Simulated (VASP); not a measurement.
# Mo5Pd11: core-level shifts, part 2 of 3

Wanted: the chemical shifts that photoemission would resolve in Mo5Pd11.

VASP 6.6.1, plane waves and PAW; the level of theory is named at each step.

So far. Step 2 (Relaxation): At PBE, with these data sets, the largest force is down to 0.023 eV/Å.

## Step 3: Initial state

Level of this step: PBE; plane waves and PAW (Mo_sv, Pd) (VASP).

The cell without a hole gives, with ICORELEVEL = 1, the Kohn-Sham core levels of the initial state.

The input, INCAR:

```
SYSTEM = Mo5Pd11
PREC = Normal
ENCUT = 330
EDIFF = 1E-05
NELM = 120
ISMEAR = 0
SIGMA = 0.1
LREAL = Auto
ALGO = Fast
GGA = PE
NBANDS = 111
LASPH = .TRUE.
LORBIT = 11
LWAVE = .FALSE.
LCHARG = .FALSE.
KPAR = 8
ICORELEVEL = 1
ISIF = 0
```

The input, POSCAR:

```
Mo5Pd11
1.0
   -7.9074828055      0.0000000000      0.0000000000
    5.9306121042     -5.9306121042      3.9537414028
    7.9074828055      7.9074828055      0.0000000000
Mo Pd
5 11
Direct
    0.0000000000      0.5000000000      0.1225822580
    0.0000000000      0.5000000000      0.3766468146
    0.0000000000      0.0000000000      0.0028129485
    0.5625818042      0.0525817600      0.0309256370
    0.4374181958      0.9474182400      0.4683438328
    0.0000000000      0.5000000000      0.6242983592
    0.0000000000      0.5000000000      0.8724530149
    0.0000000000      0.0000000000      0.2469949671
    0.0000000000      0.0000000000      0.5018312707
    0.0000000000      0.0000000000      0.7549992418
    0.4900335447      0.4941785263      0.1186186453
    0.5008073355      0.4993945966      0.3765383132
    0.5099664553      0.5058214737      0.6285851006
    0.4991926645      0.5006054034      0.8757309777
    0.4923479945      0.9986622877      0.2454933064
    0.5076520055      0.0013377123      0.7531453119
```

The input, KPOINTS:

```
Automatic mesh
0
Gamma
8 5 8
0 0 0
```

The projector-augmented-wave data sets are Mo_sv and Pd (PBE family, release 64).

Run with:

```bash
$ mpirun -np 8 vasp_std
```

What it wrote:

```text
[banner, memory and clock lines left out]
running    8 mpi-ranks, on    1 nodes
 distrk:  each k-point on    1 cores,    8 groups
 distr:  one band on    1 cores,    1 groups

 POSCAR found type information on POSCAR MoPd
 POSCAR found :  2 types and      16 ions
 [... a notice as in an earlier step ...]

 LDA part: xc-table for (Slater+PW92), standard interpolation
 POSCAR, INCAR and KPOINTS ok, starting setup
 FFT: planning ... GRIDC
 FFT: planning ... GRID_SOFT
 FFT: planning ... GRID
 WAVECAR not read
 entering main loop
       N       E                     dE             d eps       ncg     rms          rms(c)
DAV:   1     0.131267819121E+04    0.13127E+04   -0.76088E+04 21870   0.116E+03
DAV:   2    -0.602144323564E+02   -0.13729E+04   -0.13124E+04 22140   0.372E+02
DAV:   3    -0.119067371961E+03   -0.58853E+02   -0.55644E+02 23927   0.733E+01
DAV:   4    -0.120469865641E+03   -0.14025E+01   -0.13874E+01 23129   0.103E+01
DAV:   5    -0.120495823597E+03   -0.25958E-01   -0.25937E-01 23386   0.140E+00    0.363E+01
RMM:   6    -0.114347157112E+03    0.61487E+01   -0.20777E+01 20650   0.152E+01    0.160E+01
RMM:   7    -0.116457803947E+03   -0.21106E+01   -0.11905E+01 21621   0.890E+00    0.143E+01
RMM:   8    -0.112960450931E+03    0.34974E+01   -0.40081E+00 20798   0.575E+00    0.492E+00
RMM:   9    -0.112919086100E+03    0.41365E-01   -0.83034E-01 23581   0.221E+00    0.367E+00
RMM:  10    -0.112862014376E+03    0.57072E-01   -0.20083E-01 22690   0.123E+00    0.191E+00
RMM:  11    -0.112856602315E+03    0.54121E-02   -0.10806E-01 23604   0.906E-01    0.124E+00
RMM:  12    -0.112845385909E+03    0.11216E-01   -0.39707E-02 23537   0.520E-01    0.768E-01
RMM:  13    -0.112836618823E+03    0.87671E-02   -0.12755E-02 23185   0.323E-01    0.150E-01
RMM:  14    -0.112836969553E+03   -0.35073E-03   -0.37080E-03 26547   0.123E-01    0.118E-01
RMM:  15    -0.112836902513E+03    0.67040E-04   -0.81904E-04 24733   0.726E-02    0.421E-02
RMM:  16    -0.112836912926E+03   -0.10413E-04   -0.23473E-04 25233   0.312E-02    0.320E-02
RMM:  17    -0.112836903446E+03    0.94797E-05   -0.51200E-05 19865   0.192E-02
   1 F= -.11283690E+03 E0= -.11280119E+03  d E =-.714304E-01
```

The job ended after 3.7 min (8 MPI ranks of Intel Xeon 6975P-C (Granite Rapids), shared host; peak memory 6.9 GiB; 29 min of CPU time).

From OUTCAR (step 3):

```text
The static configuration has the point symmetry C_2 .

 Found     93 irreducible k-points:

   k-points           NKPTS =     93   k-points in BZ     NKDIM =     93   number of bands    NBANDS=    111

   NELECT =     180.0000    total number of electrons

 the core state eigenenergies are
   1-  1s -19805.7182  2s  -2785.8510  2p  -2488.8576  3s   -463.0195  3p   -365.7265
       3d   -207.5495
   2-  1s -19805.3148  2s  -2785.4627  2p  -2488.4668  3s   -462.6653  3p   -365.3724
       3d   -207.1935
   3-  1s -19806.0114  2s  -2786.1388  2p  -2489.1465  3s   -463.2852  3p   -365.9922
       3d   -207.8167
   4-  1s -19805.7944  2s  -2785.9084  2p  -2488.9167  3s   -463.0731  3p   -365.7801
       3d   -207.6023
   5-  1s -19805.7944  2s  -2785.9084  2p  -2488.9167  3s   -463.0731  3p   -365.7801
       3d   -207.6023
   6-  1s -24150.2885  2s  -3516.6633  2p  -3151.4171  3s   -625.0445  3p   -505.0418
       3d   -314.5912  4s    -74.0058  4p    -39.7087
   7-  1s -24149.9253  2s  -3516.2766  2p  -3151.0317  3s   -624.6723  3p   -504.6695
       3d   -314.2161  4s    -73.6639  4p    -39.3748
   8-  1s -24150.1267  2s  -3516.4885  2p  -3151.2430  3s   -624.8786  3p   -504.8758
       3d   -314.4236  4s    -73.8588  4p    -39.5666
   9-  1s -24150.0046  2s  -3516.3582  2p  -3151.1131  3s   -624.7548  3p   -504.7520
       3d   -314.2986  4s    -73.7468  4p    -39.4571
  10-  1s -24150.6452  2s  -3517.0562  2p  -3151.8074  3s   -625.4308  3p   -505.4281
       3d   -314.9802  4s    -74.3785  4p    -40.0764
  11-  1s -24150.4954  2s  -3516.8726  2p  -3151.6267  3s   -625.2397  3p   -505.2370
       3d   -314.7881  4s    -74.1702  4p    -39.8657
  12-  1s -24150.5177  2s  -3516.8968  2p  -3151.6508  3s   -625.2641  3p   -505.2614
       3d   -314.8126  4s    -74.1956  4p    -39.8913
  13-  1s -24150.4954  2s  -3516.8726  2p  -3151.6267  3s   -625.2397  3p   -505.2369
       3d   -314.7881  4s    -74.1702  4p    -39.8657
  14-  1s -24150.5177  2s  -3516.8968  2p  -3151.6508  3s   -625.2641  3p   -505.2614
       3d   -314.8126  4s    -74.1956  4p    -39.8913
  15-  1s -24150.3290  2s  -3516.7121  2p  -3151.4652  3s   -625.0975  3p   -505.0947
       3d   -314.6442  4s    -74.0691  4p    -39.7743
  16-  1s -24150.3290  2s  -3516.7121  2p  -3151.4652  3s   -625.0975  3p   -505.0947
       3d   -314.6442  4s    -74.0691  4p    -39.7743

 E-fermi :  10.5356

 k-point     1 :       0.0000    0.0000    0.0000
  band No.  band energies     occupation
    ...
     85       9.8708      2.00000
     86      10.0211      2.00000
     87      10.0451      2.00000
     88      10.3375      1.99492
     89      10.4380      1.83280
     90      10.6543      0.09320
     91      10.7117      0.01280
     92      10.9786      0.00000
     93      11.2161      0.00000
     94      11.2621      0.00000
    ...

 k-point     2 :       0.1250   -0.0000    0.0000
  band No.  band energies     occupation
    ...
     86       9.8190      2.00000
     87      10.0108      2.00000
     88      10.1180      2.00000
     89      10.2429      1.99997
     90      10.4598      1.71667
     91      10.6441      0.12520
     92      10.8147      0.00008
     93      10.9510      0.00000
     94      11.1361      0.00000
     95      11.2083      0.00000
    ...

 POSITION                                       TOTAL-FORCE (eV/Angst)
 -----------------------------------------------------------------------------------
      3.93462     -1.99599      1.97687        -0.006354     -0.006354      0.000000
      5.94363      0.01302      1.97687         0.012193      0.012193      0.000000
      0.02224      0.02224      0.00000        -0.000203     -0.000203      0.000000
     -3.89222     -0.06730      0.20789        -0.003893      0.008908      0.006390
      5.86331     -1.91535      3.74585         0.008908     -0.003893     -0.006390
      7.90193      1.97132      1.97687        -0.014347     -0.014347      0.000000
      9.86421      3.93360      1.97687         0.008695      0.008695      0.000000
      1.95311      1.95311      0.00000        -0.001693     -0.001693      0.000000
      3.96822      3.96822      0.00000         0.001498      0.001498      0.000000
      5.97014      5.97014      0.00000        -0.008081     -0.008081      0.000000
     -0.00618     -1.99281      1.95385        -0.000161      0.013966     -0.018789
      1.97906      0.01575      1.97448        -0.001783     -0.005582      0.015739
      3.93781      1.97069      1.99989         0.013966     -0.000161      0.018789
      5.94637      3.95593      1.97926        -0.005582     -0.001783     -0.015739
      3.97068     -3.98144      3.94845         0.008081     -0.011245      0.006720
      1.94917      5.94755      0.00529        -0.011245      0.008081     -0.006720
 -----------------------------------------------------------------------------------
    total drift:                                0.000179      0.000415     -0.000065

  FREE ENERGIE OF THE ION-ELECTRON SYSTEM (eV)
  ---------------------------------------------------
  free  energy   TOTEN  =      -112.8369034464 eV

  energy  without entropy=     -112.7654730153  energy(sigma->0) =     -112.80118823

 total charge
# of ion       s       p       d       tot
------------------------------------------
    1        2.354   6.159   3.811  12.324
    2        2.371   6.176   3.881  12.429
    3        2.334   6.150   3.733  12.217
    4        2.346   6.142   3.807  12.296
    5        2.346   6.142   3.807  12.296
    6        0.528   0.511   8.456   9.495
    7        0.494   0.447   8.479   9.421
    8        0.515   0.470   8.471   9.457
    9        0.489   0.460   8.477   9.425
   10        0.568   0.608   8.444   9.620
   11        0.524   0.533   8.432   9.488
   12        0.528   0.536   8.434   9.498
   13        0.524   0.533   8.432   9.488
   14        0.528   0.536   8.434   9.498
   15        0.548   0.521   8.467   9.536
   16        0.548   0.521   8.467   9.536
--------------------------------------------------
tot         17.544  36.446 112.032 166.023

[... 5 parts as in an earlier step ...]

[... 6 further parts left out ...]
```

These are scalar-relativistic Kohn-Sham levels of the ground state, with no core hole, so they are not binding energies.

Numbers from this step:

* free energy (TOTEN): -112.8369 eV
* energy at zero smearing: -112.8012 eV

The two shallowest core shells; atoms whose shallowest level rounds to another's at 0.01 eV are left out. Core levels, by row:

```
atom  shell  level below the Fermi level (eV)
 Mo1     3p                             376.3
 Mo1     3d                             218.1
 Mo2     3p                             375.9
 Mo2     3d                             217.7
 Mo3     3p                             376.5
 Mo3     3d                             218.4
 Mo4     3p                             376.3
 Mo4     3d                             218.1
 Pd6     4s                             84.54
 Pd6     4p                             50.24
 Pd7     4s                              84.2
 Pd7     4p                             49.91
 Pd8     4s                             84.39
 Pd8     4p                              50.1
 Pd9     4s                             84.28
 Pd9     4p                             49.99
Pd10     4s                             84.91
Pd10     4p                             50.61
Pd11     4s                             84.71
Pd11     4p                              50.4
Pd12     4s                             84.73
Pd12     4p                             50.43
Pd15     4s                              84.6
Pd15     4p                             50.31
```

## Step 4: Core hole, atom Pd7

This step: final-state core hole with the electron kept at the Fermi level, PBE; plane waves and PAW (Pd, Mo_sv, Pd) (VASP 6.6.1).

System of this step: Mo5Pd11. The structure is monoclinic, space group C2 (No. 5). The conventional cell has a = 9.685 Å, b = 11.183 Å, c = 4.842 Å, α = 90.00°, β = 109.47°, γ = 90.00°. Nearest to Pd lie 9 Pd at 2.78 to 2.82 Å and 3 Mo at 2.80 to 2.98 Å. Nearest to Mo lie 3 Mo at 2.62 to 2.84 Å and 9 Pd at 2.77 to 2.84 Å. Mo has 5 Mo at 2.62 to 2.84 Å and 7 Pd at 2.77 to 2.80 Å nearest. Nearest to Mo lie 10 Pd at 2.73 to 2.81 Å and 2 Mo at 2.80 Å. Nearest to Mo lie 2 Mo at 2.62 Å and 10 Pd at 2.70 to 2.99 Å. Nearest to Pd lie 5 Mo at 2.77 to 2.99 Å and 7 Pd at 2.78 to 2.79 Å. It derives from Pd. Random alloy: site Pd, solute Mo, share 0.3125, order random, lattice volume linear between typed atomic volumes. Farther neighbours are not listed.

A core electron of Pd7 (3d) is moved to the Fermi level; this atom comes first in POSCAR as a species of its own.

Edit INCAR of step 3 so:

```diff
@@ -12,3 +12,2 @@
 LASPH = .TRUE.
-LORBIT = 11
 LWAVE = .FALSE.
@@ -16,3 +15,7 @@
 KPAR = 8
-ICORELEVEL = 1
+ICORELEVEL = 2
+CLNT = 1
+CLN = 3
+CLL = 2
+CLZ = 1
 ISIF = 0
```

Edit POSCAR of step 3 so:

```diff
@@ -5,5 +5,6 @@
     7.9074828055      7.9074828055      0.0000000000
-Mo Pd
-5 11
+Pd Mo Pd
+1 5 10
 Direct
+    0.0000000000      0.5000000000      0.8724530149
     0.0000000000      0.5000000000      0.1225822580
@@ -14,3 +15,2 @@
     0.0000000000      0.5000000000      0.6242983592
-    0.0000000000      0.5000000000      0.8724530149
     0.0000000000      0.0000000000      0.2469949671
```

KPOINTS is that of step 3.

The projector-augmented-wave data sets are Pd, Mo_sv and Pd (PBE family, release 64).

Run with:

```bash
$ mpirun -np 8 vasp_std
```

What it wrote:

```text
[banner, memory and clock lines left out]
running    8 mpi-ranks, on    1 nodes
 distrk:  each k-point on    1 cores,    8 groups
 distr:  one band on    1 cores,    1 groups

 POSCAR found type information on POSCAR PdMoPd
 POSCAR found :  3 types and      16 ions
 [... a notice as in an earlier step ...]

 LDA part: xc-table for (Slater+PW92), standard interpolation
 POSCAR, INCAR and KPOINTS ok, starting setup
 FFT: planning ... GRIDC
 FFT: planning ... GRID_SOFT
 FFT: planning ... GRID
 WAVECAR not read
 entering main loop
       N       E                     dE             d eps       ncg     rms          rms(c)
DAV:   1     0.117151864523E+04    0.11715E+04   -0.76870E+04 21734   0.116E+03
DAV:   2    -0.210733965069E+03   -0.13823E+04   -0.13237E+04 22146   0.376E+02
DAV:   3    -0.269533740851E+03   -0.58800E+02   -0.55835E+02 23967   0.738E+01
DAV:   4    -0.270904163738E+03   -0.13704E+01   -0.13566E+01 23176   0.102E+01
DAV:   5    -0.270932767063E+03   -0.28603E-01   -0.28581E-01 24241   0.144E+00    0.750E+01
RMM:   6    -0.260304073333E+03    0.10629E+02   -0.36824E+01 20657   0.191E+01    0.158E+01
RMM:   7    -0.262869598222E+03   -0.25655E+01   -0.13396E+01 21834   0.929E+00    0.143E+01
RMM:   8    -0.259187605179E+03    0.36820E+01   -0.45746E+00 20998   0.609E+00    0.564E+00
RMM:   9    -0.259330075778E+03   -0.14247E+00   -0.12397E+00 22977   0.271E+00    0.505E+00
RMM:  10    -0.259039769108E+03    0.29031E+00   -0.37663E-01 22198   0.172E+00    0.193E+00
RMM:  11    -0.259049922841E+03   -0.10154E-01   -0.15113E-01 24504   0.947E-01    0.151E+00
RMM:  12    -0.259032614720E+03    0.17308E-01   -0.50375E-02 23093   0.619E-01    0.761E-01
RMM:  13    -0.259025213360E+03    0.74014E-02   -0.13799E-02 24306   0.305E-01    0.318E-01
RMM:  14    -0.259025264970E+03   -0.51610E-04   -0.40393E-03 26361   0.148E-01    0.100E-01
RMM:  15    -0.259025240460E+03    0.24510E-04   -0.83130E-04 25183   0.728E-02    0.617E-02
RMM:  16    -0.259025232823E+03    0.76362E-05   -0.24556E-04 25520   0.392E-02    0.248E-02
RMM:  17    -0.259025234970E+03   -0.21471E-05   -0.65632E-05 21064   0.190E-02
   1 F= -.25902523E+03 E0= -.25899068E+03  d E =-.691034E-01
```

The job ended after 3.2 min (8 MPI ranks; peak memory 6.9 GiB; 25 min of CPU time).

From OUTCAR (step 4):

```text
The static configuration has the point symmetry C_2 .

 Found     93 irreducible k-points:

   NELECT =     181.0000    total number of electrons

 the core state eigenenergies are
   1-  1s -24204.4600  2s  -3567.6745  2p  -3203.2740  3s   -655.7719  3p   -535.8815
       3d   -347.7589  4s    -79.8684  4p    -44.3922
   2-  1s -19805.6971  2s  -2785.8239  2p  -2488.8308  3s   -462.9986  3p   -365.7056
       3d   -207.5278
   3-  1s -19805.3226  2s  -2785.4689  2p  -2488.4732  3s   -462.6710  3p   -365.3781
       3d   -207.1991
   4-  1s -19805.9686  2s  -2786.0950  2p  -2489.1028  3s   -463.2437  3p   -365.9506
       3d   -207.7749
   5-  1s -19805.7553  2s  -2785.8655  2p  -2488.8741  3s   -463.0354  3p   -365.7424
       3d   -207.5640
   6-  1s -19805.7553  2s  -2785.8655  2p  -2488.8741  3s   -463.0354  3p   -365.7424
       3d   -207.5640
   7-  1s -24150.2307  2s  -3516.6051  2p  -3151.3586  3s   -624.9938  3p   -504.9910
       3d   -314.5396  4s    -73.9717  4p    -39.6786
   8-  1s -24150.0186  2s  -3516.3800  2p  -3151.1340  3s   -624.7842  3p   -504.7813
       3d   -314.3276  4s    -73.7954  4p    -39.5110
   9-  1s -24150.0182  2s  -3516.3712  2p  -3151.1258  3s   -624.7742  3p   -504.7714
       3d   -314.3173  4s    -73.7811  4p    -39.4955
  10-  1s -24150.6216  2s  -3517.0326  2p  -3151.7837  3s   -625.4086  3p   -505.4059
       3d   -314.9578  4s    -74.3596  4p    -40.0583
  11-  1s -24150.4649  2s  -3516.8426  2p  -3151.5965  3s   -625.2142  3p   -505.2115
       3d   -314.7621  4s    -74.1549  4p    -39.8529
  12-  1s -24150.5224  2s  -3516.9026  2p  -3151.6565  3s   -625.2675  3p   -505.2648
       3d   -314.8163  4s    -74.1942  4p    -39.8889
  13-  1s -24150.4649  2s  -3516.8426  2p  -3151.5965  3s   -625.2142  3p   -505.2115
       3d   -314.7621  4s    -74.1549  4p    -39.8529
  14-  1s -24150.5224  2s  -3516.9026  2p  -3151.6565  3s   -625.2675  3p   -505.2648
       3d   -314.8163  4s    -74.1942  4p    -39.8889
  15-  1s -24150.2894  2s  -3516.6730  2p  -3151.4258  3s   -625.0632  3p   -505.0605
       3d   -314.6094  4s    -74.0458  4p    -39.7539
  16-  1s -24150.2894  2s  -3516.6730  2p  -3151.4258  3s   -625.0632  3p   -505.0605
       3d   -314.6094  4s    -74.0458  4p    -39.7539

 E-fermi :  10.5477

 k-point     1 :       0.0000    0.0000    0.0000
  band No.  band energies     occupation
    ...
     86       9.9519      2.00000
     87       9.9791      2.00000
     88      10.3255      1.99832
     89      10.4335      1.89346
     90      10.5455      1.02388
     91      10.6146      0.34385
     92      10.9023      0.00000
     93      11.1255      0.00000
     94      11.2565      0.00000
     95      11.2712      0.00000
    ...

 k-point     2 :       0.1250   -0.0000    0.0000
  band No.  band energies     occupation
    ...
     86       9.7705      2.00000
     87       9.9695      2.00000
     88      10.0363      2.00000
     89      10.1756      2.00000
     90      10.3731      1.98644
     91      10.6206      0.30205
     92      10.7817      0.00093
     93      10.8739      0.00000
     94      11.0963      0.00000
     95      11.1836      0.00000
    ...

 POSITION                                       TOTAL-FORCE (eV/Angst)
 -----------------------------------------------------------------------------------
      9.86421      3.93360      1.97687        -0.174350     -0.174350      0.000000
      3.93462     -1.99599      1.97687         0.577213      0.577213      0.000000
      5.94363      0.01302      1.97687         0.017561      0.017561      0.000000
      0.02224      0.02224      0.00000        -0.008767     -0.008767      0.000000
     -3.89222     -0.06730      0.20789        -0.023140     -0.366254      0.374712
      5.86331     -1.91535      3.74585        -0.366254     -0.023140     -0.374712
      7.90193      1.97132      1.97687        -0.052932     -0.052932      0.000000
      1.95311      1.95311      0.00000        -0.129142     -0.129142      0.000000
      3.96822      3.96822      0.00000         0.041362      0.041362      0.000000
      5.97014      5.97014      0.00000        -0.004855     -0.004855      0.000000
     -0.00618     -1.99281      1.95385        -0.115147      0.132101      0.004922
      1.97906      0.01575      1.97448        -0.014386      0.008504      0.001421
      3.93781      1.97069      1.99989         0.132101     -0.115147     -0.004922
      5.94637      3.95593      1.97926         0.008504     -0.014386     -0.001421
      3.97068     -3.98144      3.94845         0.075789      0.036444      0.136767
      1.94917      5.94755      0.00529         0.036444      0.075789     -0.136767
 -----------------------------------------------------------------------------------
    total drift:                                0.002528      0.002632     -0.000042

  FREE ENERGIE OF THE ION-ELECTRON SYSTEM (eV)
  ---------------------------------------------------
  free  energy   TOTEN  =      -259.0252349704 eV

  energy  without entropy=     -258.9561315249  energy(sigma->0) =     -258.99068325

[... 7 parts as in an earlier step ...]

[... 5 further parts left out ...]
```

This run has no spin polarisation.

Numbers from this step:

```
free energy (TOTEN)     : -259.0252 eV
energy at zero smearing : -258.9907 eV
Fermi energy            : 10.55 eV
```

This is the reference for holes on Pd.

(Continued in part 3 of 3.)

[Lines on the potential files, build, host, timing and source positions are cut from VASP's logs without a mark.]

[Logs are printed without paths, hosts, clocks, repeated set-up lines and the standing remarks that a program may print on its own settings, such as how far it seeks lower states.]

[Hosts, paths, dates, database ids (printed as entryN), source tags and the programs' standing remarks are cut or masked in the printed files.]
